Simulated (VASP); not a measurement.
Data:

```xyz
8
Lattice="4.6803 0.0000 0.0000 0.0000 3.3095 0.0000 0.0000 0.0000 24.6350" Properties=species:S:1:pos:R:3 pbc="T T T"
In     3.5102     1.6547     8.8073
In     1.1701     1.6547    11.1475
In     3.5102     1.6547    13.4876
In     1.1701     1.6547    15.8277
Pd     1.1701     0.0000     8.8073
Pd     3.5102     0.0000    11.1475
Pd     1.1701     0.0000    13.4876
Pd     3.5102     0.0000    15.8277
```

Method: PBE GGA, VASP's PBE PAW potentials (set 64) (plane waves; VASP 6.6.1). Settings: PREC = Normal, EDIFF = 1E-5, 400 eV cut-off, 6×8×1 Γ-centred mesh, first-order Methfessel-Paxton smearing of 0.10 eV, potentials In_d Pd.

### Question
The ions are relaxed. Predict the relaxed structure.

### Answer

```xyz
8
Lattice="4.6803 0.0000 0.0000 0.0000 3.3095 0.0000 0.0000 0.0000 24.6350" Properties=species:S:1:pos:R:3 pbc="T T T"
In     3.5102     1.6547     8.6821
In     1.1701     1.6547    11.1143
In     3.5102     1.6547    13.5208
In     1.1701     1.6547    15.9530
Pd     1.1701     0.0000     8.9201
Pd     3.5102     0.0000    11.2365
Pd     1.1701     0.0000    13.3985
Pd     3.5102     0.0000    15.7150
```

### Question
How much energy does the relaxation gain?

### Answer
The energy (σ→0) changes by -22.9 meV/atom, in 5 ionic steps.

The cell is a thin slab with vacuum, built from PdIn (CsCl type): (110) face.
